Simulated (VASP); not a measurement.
**A metal, barrier and metal stack: ZrC/BP/ZrC**

How do the layers of this stack line up?

Program: VASP 6.6.1. Level of theory: PBE; plane waves and PAW (C, Zr_sv, P, B). Results are calculated unless marked as measured.

**1. Starting point**

The cell holds 14 atoms: 4 C, 4 Zr, 3 P and 3 B. Cell: a = 3.330 Å, b = 3.330 Å, c = 35.435 Å, α = 90.0°, β = 90.0°, γ = 120.0°. It derives from  (ZrC/BP/ZrC). Vacuum lies along c.

As a file:

```xyz
14
Lattice="3.3300 0.0000 0.0000 -1.6650 2.8839 0.0000 0.0000 0.0000 35.4345" Properties=species:S:1:pos:R:3
C     0.0000    0.0000    8.0000
C     1.6650    0.9613   10.7196
C     0.0000    1.9226   24.7149
C     0.0000    0.0000   27.4345
Zr    0.0000    1.9226    9.3598
Zr    0.0000    0.0000   12.0794
Zr    0.0000    0.0000   23.3551
Zr    1.6650    0.9613   26.0747
P     0.0000    0.0000   14.9494
P     0.0000    1.9226   17.5119
P     1.6650    0.9613   20.0745
B     0.0000    1.9226   15.5900
B     1.6650    0.9613   18.1526
B     0.0000    0.0000   20.7151
```

**2. Relaxing the slab**

All atoms relax at the fixed cell.

INCAR

```
SYSTEM = Zr4B3P3C4
PREC = Normal
ENCUT = 400
EDIFF = 1E-05
NELM = 120
ISMEAR = -1
SIGMA = 0.1
LREAL = Auto
ALGO = Fast
GGA = PE
NBANDS = 58
LORBIT = 11
LWAVE = .FALSE.
LCHARG = .FALSE.
KPAR = 4
IBRION = 2
NSW = 60
ISIF = 2
EDIFFG = -0.03
POTIM = 0.4
MAXMIX = 40
IDIPOL = 3
LDIPOL = .TRUE.
DIPOL = 0.5 0.5 0.501
```

POSCAR

```
Zr4B3P3C4
1.0
    3.3300000000      0.0000000000      0.0000000000
   -1.6650000000      2.8838645946      0.0000000000
    0.0000000000      0.0000000000     35.4345095304
C Zr P B
4 4 3 3
Direct
    0.0000000000      0.0000000000      0.2257686111
    0.6666666700      0.3333333300      0.3025183703
    0.3333333300      0.6666666700      0.6974816297
    0.0000000000      0.0000000000      0.7742313889
    0.3333333300      0.6666666700      0.2641434907
    0.0000000000      0.0000000000      0.3408932499
    0.0000000000      0.0000000000      0.6591067501
    0.6666666700      0.3333333300      0.7358565093
    0.0000000000      0.0000000000      0.4218877391
    0.3333333300      0.6666666700      0.4942056810
    0.6666666700      0.3333333300      0.5665236230
    0.3333333300      0.6666666700      0.4399672246
    0.6666666700      0.3333333300      0.5122851665
    0.0000000000      0.0000000000      0.5846031084
```

KPOINTS

```
Automatic mesh
0
Gamma
9 9 1
0 0 0
```

Potentials, in the order of the species: C, Zr_sv, P and B (PBE family, release 64).

The run is started by

```
$ mpirun -np 4 vasp_std
```

Log:

```text
[banner, memory and clock lines left out]
running    4 mpi-ranks, on    1 nodes
 distrk:  each k-point on    1 cores,    4 groups
 distr:  one band on    1 cores,    1 groups

 POSCAR found type information on POSCAR C ZrP B
 POSCAR found :  4 types and      14 ions
 LDA part: xc-table for (Slater+PW92), standard interpolation
 POSCAR, INCAR and KPOINTS ok, starting setup
 FFT: planning ... GRIDC
 FFT: planning ... GRID_SOFT
 FFT: planning ... GRID
 WAVECAR not read
 entering main loop
       N       E                     dE             d eps       ncg     rms          rms(c)
DAV:   1     0.604040869901E+03    0.60404E+03   -0.37918E+04  1560   0.111E+03
DAV:   2    -0.492626008774E+02   -0.65330E+03   -0.63210E+03  1654   0.326E+02
DAV:   3    -0.113597789042E+03   -0.64335E+02   -0.63060E+02  2112   0.806E+01
DAV:   4    -0.119726591603E+03   -0.61288E+01   -0.61081E+01  2328   0.216E+01
DAV:   5    -0.120190711335E+03   -0.46412E+00   -0.46401E+00  2128   0.497E+00    0.373E+01
RMM:   6    -0.203392854052E+03   -0.83202E+02   -0.13158E+02  1665   0.233E+01    0.327E+01
RMM:   7    -0.282967039412E+03   -0.79574E+02   -0.15740E+02  1945   0.293E+01    0.282E+01
RMM:   8    -0.292531868095E+03   -0.95648E+01   -0.18799E+02  1988   0.259E+01    0.277E+01
RMM:   9    -0.131095362312E+03    0.16144E+03   -0.15097E+01  1620   0.983E+00    0.201E+01
RMM:  10    -0.108961233308E+03    0.22134E+02   -0.10057E+01  1752   0.670E+00    0.126E+01
RMM:  11    -0.118179560360E+03   -0.92183E+01   -0.75327E+00  1922   0.594E+00    0.161E+01
RMM:  12    -0.105652751796E+03    0.12527E+02   -0.23452E+00  1768   0.380E+00    0.793E+00
RMM:  13    -0.104549977666E+03    0.11028E+01   -0.18977E+00  1997   0.266E+00    0.506E+00
RMM:  14    -0.104545699598E+03    0.42781E-02   -0.61697E-01  2115   0.171E+00    0.435E+00
RMM:  15    -0.104391193029E+03    0.15451E+00   -0.44796E-01  1978   0.149E+00    0.289E+00
RMM:  16    -0.104350200770E+03    0.40992E-01   -0.16502E-01  1924   0.107E+00    0.319E+00
RMM:  17    -0.104296426837E+03    0.53774E-01   -0.17201E-01  2048   0.936E-01    0.299E+00
RMM:  18    -0.104234942475E+03    0.61484E-01   -0.36629E-02  2137   0.547E-01    0.237E+00
RMM:  19    -0.104286274816E+03   -0.51332E-01   -0.18427E-02  2173   0.348E-01    0.284E+00
RMM:  20    -0.104158554637E+03    0.12772E+00   -0.33645E-02  2025   0.430E-01    0.557E-01
RMM:  21    -0.104158137921E+03    0.41672E-03   -0.85597E-03  2208   0.244E-01    0.534E-01
RMM:  22    -0.104154682501E+03    0.34554E-02   -0.24117E-03  2163   0.148E-01    0.179E-01
RMM:  23    -0.104154908627E+03   -0.22613E-03   -0.10725E-03  2207   0.972E-02    0.162E-01
RMM:  24    -0.104154719128E+03    0.18950E-03   -0.70021E-04  2095   0.695E-02    0.726E-02
RMM:  25    -0.104154883640E+03   -0.16451E-03   -0.33670E-04  1965   0.515E-02    0.636E-02
RMM:  26    -0.104154986429E+03   -0.10279E-03   -0.20245E-04  1751   0.376E-02    0.478E-02
RMM:  27    -0.104155106782E+03   -0.12035E-03   -0.12332E-04  1665   0.309E-02    0.171E-02
RMM:  28    -0.104155149554E+03   -0.42772E-04   -0.76602E-05  1428   0.234E-02    0.223E-02
RMM:  29    -0.104155175843E+03   -0.26289E-04   -0.46070E-05  1257   0.192E-02    0.115E-02
RMM:  30    -0.104155194822E+03   -0.18979E-04   -0.26178E-05  1075   0.165E-02    0.766E-03
RMM:  31    -0.104155209318E+03   -0.14496E-04   -0.24517E-05  1077   0.151E-02    0.448E-03
RMM:  32    -0.104155215024E+03   -0.57059E-05   -0.14955E-05   926   0.131E-02
   1 F= -.10415522E+03 E0= -.10397459E+03  d E =-.104155E+03
 curvature:   0.00 expect dE= 0.000E+00 dE for cont linesearch  0.000E+00
 trial: gam= 0.00000 g(F)=  0.962E+00 g(S)=  0.000E+00 ort = 0.000E+00 (trialstep = 0.100E+01)
 search vector abs. value=  0.962E+00
 bond charge predicted
       N       E                     dE             d eps       ncg     rms          rms(c)
DAV:   1    -0.105193713285E+03   -0.10385E+01   -0.95278E+01  1448   0.445E+01    0.511E+00
RMM:   2    -0.105022570407E+03    0.17114E+00   -0.22611E+00  1556   0.669E+00    0.219E+00
RMM:   3    -0.105022150478E+03    0.41993E-03   -0.53166E-01  1872   0.259E+00    0.221E+00
RMM:   4    -0.104969381412E+03    0.52769E-01   -0.11836E-01  2013   0.112E+00    0.116E+00
RMM:   5    -0.105052046387E+03   -0.82665E-01   -0.43628E-02  2088   0.587E-01    0.256E+00
RMM:   6    -0.104966925940E+03    0.85120E-01   -0.30368E-02  2145   0.410E-01    0.102E+00
RMM:   7    -0.104965616027E+03    0.13099E-02   -0.14321E-02  2232   0.263E-01    0.956E-01
RMM:   8    -0.104955737500E+03    0.98785E-02   -0.47109E-03  2071   0.184E-01    0.189E-01
RMM:   9    -0.104956815391E+03   -0.10779E-02   -0.25915E-03  2166   0.129E-01    0.353E-01
RMM:  10    -0.104956663267E+03    0.15212E-03   -0.14849E-03  2157   0.103E-01    0.165E-01
RMM:  11    -0.104957234991E+03   -0.57172E-03   -0.68646E-04  2028   0.691E-02    0.137E-01
RMM:  12    -0.104957751987E+03   -0.51700E-03   -0.43355E-04  1888   0.531E-02    0.952E-02
RMM:  13    -0.104958492030E+03   -0.74004E-03   -0.43984E-04  1965   0.510E-02    0.326E-02
RMM:  14    -0.104958732410E+03   -0.24038E-03   -0.18026E-04  1708   0.344E-02    0.452E-02
RMM:  15    -0.104958793848E+03   -0.61438E-04   -0.13117E-04  1694   0.292E-02    0.301E-02
RMM:  16    -0.104958810407E+03   -0.16559E-04   -0.51471E-05  1294   0.196E-02    0.226E-02
RMM:  17    -0.104958810017E+03    0.38979E-06   -0.29898E-05  1074   0.154E-02
   2 F= -.10495881E+03 E0= -.10477254E+03  d E =-.803595E+00
[... from here on, the cycles between the ionic steps are left out ...]
   3 F= -.10591434E+03 E0= -.10579488E+03  d E =-.175912E+01
   4 F= -.10617582E+03 E0= -.10607142E+03  d E =-.261479E+00
   5 F= -.10617583E+03 E0= -.10607142E+03  d E =-.261491E+00
[...]
WARNING in EDDRMM: call to ZHEGV failed, returncode =   6  3     35
   6 F= -.10628267E+03 E0= -.10617143E+03  d E =-.106843E+00
   7 F= -.10630292E+03 E0= -.10618649E+03  d E =-.127095E+00
   8 F= -.10632773E+03 E0= -.10621143E+03  d E =-.248088E-01
   9 F= -.10632870E+03 E0= -.10621239E+03  d E =-.257761E-01
[...]
WARNING in EDDRMM: call to ZHEGV failed, returncode =   6  3     22
  10 F= -.10635493E+03 E0= -.10623963E+03  d E =-.262261E-01
[...]
WARNING in EDDRMM: call to ZHEGV failed, returncode =   6  3     19
  11 F= -.10640620E+03 E0= -.10629331E+03  d E =-.774984E-01
  12 F= -.10637667E+03 E0= -.10626623E+03  d E =-.479737E-01
[...]
WARNING in EDDRMM: call to ZHEGV failed, returncode =   6  3     20
  13 F= -.10641580E+03 E0= -.10630405E+03  d E =-.870967E-01
  14 F= -.10643705E+03 E0= -.10632642E+03  d E =-.212563E-01
  15 F= -.10646791E+03 E0= -.10635969E+03  d E =-.521181E-01
  16 F= -.10644875E+03 E0= -.10634447E+03  d E =-.329547E-01
  17 F= -.10647399E+03 E0= -.10636718E+03  d E =-.581894E-01
  18 F= -.10650151E+03 E0= -.10639464E+03  d E =-.275256E-01
[...]
WARNING in EDDRMM: call to ZHEGV failed, returncode =   6  3     27
  19 F= -.10651589E+03 E0= -.10640894E+03  d E =-.419081E-01
  20 F= -.10653514E+03 E0= -.10642760E+03  d E =-.192467E-01
  21 F= -.10654283E+03 E0= -.10643370E+03  d E =-.269370E-01
  22 F= -.10654471E+03 E0= -.10643615E+03  d E =-.288195E-01
[...]
WARNING in EDDRMM: call to ZHEGV failed, returncode =   6  3     27
  23 F= -.10654812E+03 E0= -.10644115E+03  d E =-.340453E-02
  24 F= -.10654820E+03 E0= -.10644102E+03  d E =-.348468E-02
  25 F= -.10654820E+03 E0= -.10644107E+03  d E =-.348499E-02
  26 F= -.10654881E+03 E0= -.10644193E+03  d E =-.607514E-03
  27 F= -.10654884E+03 E0= -.10644202E+03  d E =-.641425E-03
  28 F= -.10654940E+03 E0= -.10644240E+03  d E =-.559447E-03
  29 F= -.10654970E+03 E0= -.10644240E+03  d E =-.864913E-03
 curvature:  -3.91 expect dE=-0.950E-03 dE for cont linesearch -0.497E-06
 trial: gam= 0.67858 g(F)=  0.243E-03 g(S)=  0.000E+00 ort = 0.865E-05 (trialstep = 0.243E+01)
 search vector abs. value=  0.526E-03
 bond charge predicted
       N       E                     dE             d eps       ncg     rms          rms(c)
DAV:   1    -0.106549760734E+03   -0.59767E-04   -0.24515E-01  1392   0.203E+00    0.127E-01
RMM:   2    -0.106549859801E+03   -0.99067E-04   -0.40717E-03  1471   0.278E-01    0.533E-02
RMM:   3    -0.106549943657E+03   -0.83856E-04   -0.71247E-04  1753   0.898E-02    0.452E-02
RMM:   4    -0.106549982785E+03   -0.39128E-04   -0.13242E-04  1659   0.362E-02    0.304E-02
RMM:   5    -0.106550034188E+03   -0.51402E-04   -0.42666E-05  1133   0.173E-02    0.230E-02
RMM:   6    -0.106550052400E+03   -0.18212E-04   -0.13010E-05   956   0.105E-02    0.111E-02
RMM:   7    -0.106550062347E+03   -0.99472E-05   -0.13319E-05   886   0.908E-03
  30 F= -.10655006E+03 E0= -.10644263E+03  d E =-.357680E-03
 trial-energy change:   -0.000358  1 .order   -0.000336   -0.000607   -0.000066
 step:   2.7322(harm=  2.7322)  dis= 0.00635  next Energy=  -106.550045 (dE=-0.340E-03)
 reached required accuracy - stopping structural energy minimisation
```

Run time: 18 min. Hardware: 4 MPI ranks of AMD EPYC 7R43, shared host; peak memory 1.1 GiB; 72 min of CPU time.

Lines that name or quote the potential files are left out of all logs, and their timing lines are given in words.

OUTCAR, selected parts (step 2):

```text
ion  position               nearest neighbor table
   1  0.000  0.000  0.226-   5 2.35   5 2.35   5 2.35
   2  0.667  0.333  0.303-   5 2.35   6 2.35   5 2.35   6 2.35   6 2.35   5 2.35
   3  0.333  0.667  0.697-   8 2.35   7 2.35   8 2.35   7 2.35   7 2.35   8 2.35
   4  0.000  0.000  0.774-   8 2.35   8 2.35   8 2.35
   5  0.333  0.667  0.264-   2 2.35   1 2.35   2 2.35   1 2.35   1 2.35   2 2.35   6 3.33   6 3.33
                             6 3.33
   6  0.000  0.000  0.341-   2 2.35   2 2.35   2 2.35   9 2.87   5 3.33   5 3.33   5 3.33
   7  0.000  0.000  0.659-   3 2.35   3 2.35   3 2.35  14 2.64   8 3.33   8 3.33   8 3.33
   8  0.667  0.333  0.736-   3 2.35   4 2.35   3 2.35   4 2.35   4 2.35   3 2.35   7 3.33   7 3.33
                             7 3.33
   9  0.000  0.000  0.422-  12 2.03  12 2.03  12 2.03   6 2.87
  10  0.333  0.667  0.494-  12 1.92  13 2.03  13 2.03  13 2.03
  11  0.667  0.333  0.567-  13 1.92  14 2.03  14 2.03  14 2.03
  12  0.333  0.667  0.440-  10 1.92   9 2.03   9 2.03   9 2.03
  13  0.667  0.333  0.512-  11 1.92  10 2.03  10 2.03  10 2.03
  14  0.000  0.000  0.585-  11 2.03  11 2.03  11 2.03   7 2.64

  LATTYP: Found a hexagonal cell.
 ALAT       =     3.3300000000
 C/A-ratio  =    10.6409938530

 Subroutine GETGRP returns: Found  6 space group operations
 (whereof  6 operations were pure point group operations)

The static configuration has the point symmetry C_3v.

 Found     12 irreducible k-points:

   k-points           NKPTS =     12   k-points in BZ     NKDIM =     12   number of bands    NBANDS=     58

   dimension x,y,z NGX =    16 NGY =   16 NGZ =  180
   dimension x,y,z NGXF=    32 NGYF=   32 NGZF=  360

   ENCUT  =  400.0 eV  29.40 Ry    5.42 a.u.   5.43  5.43 57.78*2*pi/ulx,y,z

   NELECT =      88.0000    total number of electrons

 k-points in reciprocal lattice and weights: Automatic mesh
   0.00000000  0.00000000  0.00000000       0.012
   0.11111111 -0.00000000  0.00000000       0.074
   0.22222222  0.00000000  0.00000000       0.074
   0.33333333  0.00000000  0.00000000       0.074
   0.44444444  0.00000000  0.00000000       0.074
   0.11111111  0.11111111  0.00000000       0.074
   0.22222222  0.11111111  0.00000000       0.148
   0.33333333  0.11111111  0.00000000       0.148
   0.44444444  0.11111111  0.00000000       0.074
   0.22222222  0.22222222  0.00000000       0.074
   0.33333333  0.22222222  0.00000000       0.148
   0.33333333  0.33333333  0.00000000       0.025

 dipolmoment           0.000000      0.000000      0.001806 electrons x Angstroem

 average (electrostatic) potential at core
       1 -51.7131       2 -52.3328       3 -52.1347       4 -51.7512       5 -80.5817
       6 -81.6268       7 -81.3725       8 -80.5891       9 -86.7652      10 -87.2774
      11 -87.4845      12 -31.0564      13 -31.1782      14 -30.5524

 E-fermi :   1.5519

 k-point     1 :       0.0000    0.0000    0.0000
  band No.  band energies     occupation
    ...
     40       0.1500      2.00000
     41       0.2825      1.99999
     42       0.2826      1.99999
     43       0.9401      1.99560
     44       0.9401      1.99560
     45       2.0794      0.01018
     46       3.7080      0.00000
     47       3.7081      0.00000
     48       3.8966      0.00000
     49       3.8967      0.00000
    ...

 k-point     2 :       0.1111   -0.0000    0.0000
  band No.  band energies     occupation
    ...
     40       0.2391      2.00000
     41       0.3330      1.99999
     42       0.3445      1.99999
     43       0.4269      1.99997
     44       0.7002      1.99960
     45       2.0083      0.02061
     46       3.3135      0.00000
     47       3.5194      0.00000
     48       3.6270      0.00000
     49       3.8265      0.00000
    ...

 k-point     3 :       0.2222    0.0000    0.0000
  band No.  band energies     occupation
    ...
     41       0.5983      1.99986
     42       0.6581      1.99974
     43       0.7862      1.99905
     44       0.8795      1.99760
     45       1.5631      0.94360
     46       2.6585      0.00003
     47       2.9244      0.00000
     48       3.7264      0.00000
     49       3.7737      0.00000
     50       3.9461      0.00000
    ...

  Total        6.1235517      6.1235517     -0.9359236      0.0000000     -0.0000000     -0.0000000
  in kB       28.8315803     28.8315803     -4.4066184      0.0000000     -0.0000000     -0.0000000
  external PRESSURE =      17.7521807 kB  Pullay stress =       0.0000000 kB

  energy-cutoff  :      400.00
  volume of cell :      340.29
      direct lattice vectors                 reciprocal lattice vectors
     3.330000000  0.000000000  0.000000000     0.300300300  0.173378459  0.000000000
    -1.665000000  2.883864595  0.000000000     0.000000000  0.346756918  0.000000000
     0.000000000  0.000000000 35.434509530     0.000000000  0.000000000  0.028221076

 POSITION                                       TOTAL-FORCE (eV/Angst)
 -----------------------------------------------------------------------------------
      0.00000      0.00000      8.65461         0.000000     -0.000000     -0.001983
      1.66500      0.96129     11.24653         0.000000     -0.000000      0.029244
     -0.00000      1.92258     24.14778        -0.000000      0.000000     -0.007880
     -0.00000      0.00000     26.74283        -0.000000     -0.000000     -0.004663
     -0.00000      1.92258      9.46906         0.000000      0.000000     -0.010115
     -1.66500      2.88386     12.19856         0.000000     -0.000000      0.019010
      3.33000      0.00000     23.18537         0.000000     -0.000000     -0.004005
      1.66500      0.96129     25.91466         0.000000     -0.000000      0.012142
     -1.66500      2.88386     14.93760         0.000000      0.000000     -0.015246
     -0.00000      1.92258     17.57165         0.000000     -0.000000      0.024879
      1.66500      0.96129     20.22527        -0.000000      0.000000     -0.009311
     -0.00000      1.92258     15.57122         0.000000     -0.000000     -0.014187
      1.66500      0.96129     18.16887         0.000000     -0.000000     -0.015503
      0.00000      0.00000     20.69754         0.000000     -0.000000     -0.002384
 -----------------------------------------------------------------------------------
    total drift:                               -0.000011     -0.000009      0.018092

  FREE ENERGIE OF THE ION-ELECTRON SYSTEM (eV)
  ---------------------------------------------------
  free  energy   TOTEN  =      -106.5500623468 eV

  energy  without entropy=     -106.3352057758  energy(sigma->0) =     -106.44263406

 reached required accuracy - stopping structural energy minimisation

 vacuum level on the upper side and lower side of the slab         7.494         7.469

 total charge
# of ion       s       p       d       tot
------------------------------------------
    1        0.958   1.435   0.000   2.393
    2        0.901   1.506   0.000   2.407
    3        0.900   1.508   0.000   2.408
    4        0.958   1.429   0.000   2.387
    5        2.189   6.026   1.841  10.056
    6        2.214   6.007   1.796  10.017
    7        2.216   6.006   1.807  10.029
    8        2.189   6.024   1.830  10.042
    9        1.004   1.527   0.000   2.531
   10        0.999   1.522   0.000   2.521
   11        0.991   1.498   0.000   2.489
   12        0.657   1.150   0.000   1.808
   13        0.665   1.148   0.000   1.813
   14        0.666   1.194   0.000   1.860
--------------------------------------------------
tot         17.507  37.980   7.274  62.762

[... 3 further parts left out ...]
```

CONTCAR:

```
Zr4B3P3C4
   1.00000000000000
     3.3300000000000001    0.0000000000000000    0.0000000000000000
    -1.6650000000000000    2.8838645945999999    0.0000000000000000
     0.0000000000000000    0.0000000000000000   35.4345095303999997
  C               Zr              P               B
     4     4     3     3
Direct
     0.0000000000000000    0.0000000000000000    0.2442423221374279
     0.6666666699999979    0.3333333300000021    0.3173891737522748
     0.3333333300000021    0.6666666699999979    0.6814764092125638
     0.0000000000000000    0.0000000000000000    0.7547115174550938
     0.3333333300000021    0.6666666699999979    0.2672271869088918
     0.0000000000000000    1.0000000000000000    0.3442564357981918
     1.0000000000000000    0.0000000000000000    0.6543161877590012
     0.6666666699999979    0.3333333300000021    0.7313394888788420
     0.0000000000000000    1.0000000000000000    0.4215552284411618
     0.3333333300000021    0.6666666699999979    0.4958910163940906
     0.6666666699999979    0.3333333300000021    0.5707789405692502
     0.3333333300000021    0.6666666699999979    0.4394366859611645
     0.6666666699999979    0.3333333300000021    0.5127450325731702
     0.0000000000000000    0.0000000000000000    0.5841069167588744
```

The run keeps the 6 symmetry operations of its start, so it cannot find a distortion of lower symmetry.

[end of part 1 of 2]

[Lines on the potential files, build, host, timing and source positions are cut from VASP's logs without a mark.]

[Logs are printed without paths, hosts, clocks, repeated set-up lines and the standing remarks that a program may print on its own settings, such as how far it seeks lower states.]

[Hosts, paths, dates, database ids (printed as entryN), source tags and the programs' standing remarks are cut or masked in the printed files.]

[Runs that stopped without an error message from VASP are left out.]

[In band tables of VASP the shares of atoms and orbitals are scaled to a sum of 1 inside the atoms' spheres.]
